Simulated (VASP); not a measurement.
Method: PBE GGA, VASP's PBE PAW potentials (set 64) (plane waves; VASP 6.6.1).

VASP ran on this input.

File POSCAR:
```
Si
3.8912340
  0.0000000000   0.7071067944   0.7071067944
  0.7071067944   0.0000000000   0.7071067944
  0.7071067944   0.7071067944   0.0000000000
Si
2
direct
  0.2500000000   0.2500000000   0.2500000000
  0.0000000000   0.0000000000   0.0000000000
```

**INCAR**
```
SYSTEM = Si
PREC = Accurate
ENCUT = 300
EDIFF = 1E-6
NELM = 100
ALGO = Normal
LREAL = .FALSE.
LASPH = .TRUE.
ISMEAR = 0
SIGMA = 0.01
GGA = PE
LWAVE = .FALSE.
LCHARG = .FALSE.
ISIF = 2
```

KPOINTS:
```
Automatic mesh
0
Gamma
5 5 5
0.5 0.5 0.5
```

POTCAR, in this order: Si (PBE.64 set). Program: vasp_std.

The run wrote:

**OSZICAR**
```
       N       E                     dE             d eps       ncg     rms          rms(c)
DAV:   1     0.142335180995E+01    0.14234E+01   -0.23801E+03   304   0.491E+02
DAV:   2    -0.108339622594E+02   -0.12257E+02   -0.11554E+02   464   0.649E+01
DAV:   3    -0.109966483198E+02   -0.16269E+00   -0.16269E+00   400   0.905E+00
DAV:   4    -0.109971820211E+02   -0.53370E-03   -0.53370E-03   464   0.535E-01
DAV:   5    -0.109971823158E+02   -0.29471E-06   -0.29471E-06   416   0.125E-02    0.475E+00
DAV:   6    -0.108890498169E+02    0.10813E+00   -0.69390E-02   368   0.137E+00    0.290E+00
DAV:   7    -0.108382614382E+02    0.50788E-01   -0.13586E-01   384   0.205E+00    0.163E-01
DAV:   8    -0.108393632586E+02   -0.11018E-02   -0.35485E-03   344   0.439E-01    0.732E-02
DAV:   9    -0.108395652564E+02   -0.20200E-03   -0.19626E-04   440   0.106E-01    0.535E-02
DAV:  10    -0.108395908972E+02   -0.25641E-04   -0.30213E-05   368   0.406E-02    0.798E-03
DAV:  11    -0.108395907609E+02    0.13623E-06   -0.54437E-07   408   0.508E-03
   1 F= -.10839591E+02 E0= -.10839591E+02  d E =-.126257E-22
```

File OUTCAR:
```
------------------------ aborting loop because EDIFF is reached ----------------------------------------
  FORCE on cell =-STRESS in cart. coord.  units (eV):
  Direction    XX          YY          ZZ          XY          YZ          ZX
  --------------------------------------------------------------------------------------
  Total       -0.4447890     -0.4447890     -0.4447890     -0.0000000     -0.0000000      0.0000000
  in kB      -17.1047817    -17.1047817    -17.1047817     -0.0000000     -0.0000000      0.0000000
  external PRESSURE =     -17.1047817 kB  Pullay stress =       0.0000000 kB
  volume of cell :       41.66
      direct lattice vectors                 reciprocal lattice vectors
     0.000000000  2.751518000  2.751518000    -0.181717874  0.181717874  0.181717874
     2.751518000  0.000000000  2.751518000     0.181717874 -0.181717874  0.181717874
     2.751518000  2.751518000  0.000000000     0.181717874  0.181717874 -0.181717874
 POSITION                                       TOTAL-FORCE (eV/Angst)
 -----------------------------------------------------------------------------------
      1.37576      1.37576      1.37576         0.000000     -0.000000      0.000000
      0.00000      0.00000      0.00000        -0.000000      0.000000     -0.000000
 -----------------------------------------------------------------------------------
    total drift:                               -0.000000     -0.000000      0.000000
  FREE ENERGIE OF THE ION-ELECTRON SYSTEM (eV)
  ---------------------------------------------------
  free  energy   TOTEN  =       -10.8395907609 eV

  energy  without entropy=      -10.8395907609  energy(sigma->0) =      -10.83959076
```
(Selected blocks of OUTCAR.)

### OUTCAR
```
 val. band max:        5.2427654128   @ k =   0.1000   0.1000   0.1000

 cond. band min:       6.3210693713   @ k =   0.5000   0.5000   0.1000


 Fermi energy:         5.3091783280

 k-point     1 :       0.1000    0.1000    0.1000
  band No.  band energies     occupation
      1      -6.1315      2.00000
      2       4.2905      2.00000
      3       5.2428      2.00000
      4       5.2428      2.00000
      5       7.9023      0.00000
      6       8.2643      0.00000
      7       8.2643      0.00000
      8       9.3757      0.00000

 k-point     2 :       0.3000    0.1000    0.1000
  band No.  band energies     occupation
      1      -5.4725      2.00000
      2       1.8416      2.00000
      3       3.7284      2.00000
      4       4.9417      2.00000
      5       8.0278      0.00000
      6       8.7765      0.00000
      7       9.0960      0.00000
      8      11.2159      0.00000

 k-point     3 :       0.5000    0.1000    0.1000
  band No.  band energies     occupation
      1      -4.1277      2.00000
      2      -0.9827      2.00000
      3       3.3882      2.00000
      4       4.2274      2.00000
      5       7.5294      0.00000
      6       8.8817      0.00000
      7       9.1243      0.00000
      8      13.3624      0.00000

 k-point     4 :      -0.3000    0.1000    0.1000
  band No.  band energies     occupation
      1      -4.5777      2.00000
      2      -0.2274      2.00000
      3       3.7880      2.00000
      4       4.0082      2.00000
      5       7.5807      0.00000
      6       8.7514      0.00000
      7       9.5232      0.00000
      8      11.7475      0.00000

 k-point     5 :      -0.1000    0.1000    0.1000
  band No.  band energies     occupation
      1      -5.7968      2.00000
      2       2.9955      2.00000
      3       4.4643      2.00000
      4       4.6110      2.00000
      5       7.6685      0.00000
      6       8.7025      0.00000
      7       9.3770      0.00000
...
```

The structure is diamond-type Si from a computed database, with its cell scaled and not relaxed at this level. The shifted mesh misses Γ, where the valence band peaks, and the true conduction-band minimum, so the band edges printed are only those of the mesh, and the gap between them is well above PBE's converged gap. The run is one of a series of settings (AEXX removed, HFSCREEN removed, ISYM removed, LHFCALC removed, PRECFOCK removed against the base run), some of them coarse on purpose.
